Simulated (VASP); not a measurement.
VASP runs on BaTi2As2O (space group P4/mmm) share one base input (LDA (Ceperley-Alder, Perdew-Zunger), plane waves, VASP's LDA PAW potentials (set 64)) and change the settings named in each case.

**INCAR**
```
SYSTEM = BaTi2As2O
PREC = Accurate; ENCUT = 400; LREAL = .FALSE.
LASPH = .TRUE.
EDIFF = 1E-6; NELM = 100; ALGO = Normal
LMAXMIX = 4
ISMEAR = -1; SIGMA = 0.1
ISIF = 2
LWAVE = .FALSE.; LCHARG = .FALSE.
```

POSCAR:
```
BaTi2As2O
1
    4.0649700000     0.0000000000     0.0000000000
    0.0000000000     4.0649700000     0.0000000000
    0.0000000000     0.0000000000     7.3673900000
Ba Ti As O
1 2 2 1
Direct
  0.5000000000   0.5000000000   0.5000000000
  0.0000000000   0.5000000000   0.0000000000
  0.5000000000   0.0000000000   0.0000000000
  0.0000000000   0.0000000000   0.2430000000
  0.0000000000   0.0000000000   0.7570000000
  0.5000000000   0.5000000000   0.0000000000
```

KPOINTS:
```
Automatic
0
Gamma
 6 6 3
```

POTCAR, in this order: Ba_sv Ti_sv As O (LDA.64 set). Program: vasp_std.

```csv
change,E(σ→0) (eV/atom),pressure (GPa),largest force (eV/Å),−TS (eV)
base run,-7.6368,-7.46,0.363,-0.1237
"GGA = PS, POTCAR Ba_sv Ti_sv As O (PBE.64 set)",-7.3414,-4.87,0.222,-0.1204
"GGA_COMPAT = .FALSE., LNONCOLLINEAR = .TRUE., LSORBIT = .TRUE., MAGMOM = 0.0 0.0 0.0 0.0 0.0 0.0 0.0 0.0 0.0 0.0 0.0 0.0 0.0 0.0 0.0 0.0 0.0 0.0, program vasp_ncl",-7.6776,-7.47,0.360,-0.1240
KPOINTS 4×4×2 Γ-centred mesh,-7.6216,-7.47,0.340,-0.1409
"LDAU = .TRUE., LDAUJ = 0 0 0 0, LDAUL = -1 2 -1 -1, LDAUTYPE = 2, LDAUU = 0 8.0 0 0",-5.7401,-1.05,0.263,-0.0852
```
 Energies of different potentials or functionals have different zeros.   At this cut-off the pressure may carry a Pulay error.

The structure comes from a computed database's BaTi2As2O entry (P4/mmm); how it stands against other phases isn't given here. The cell was not relaxed at this level, forces remain on its atoms.
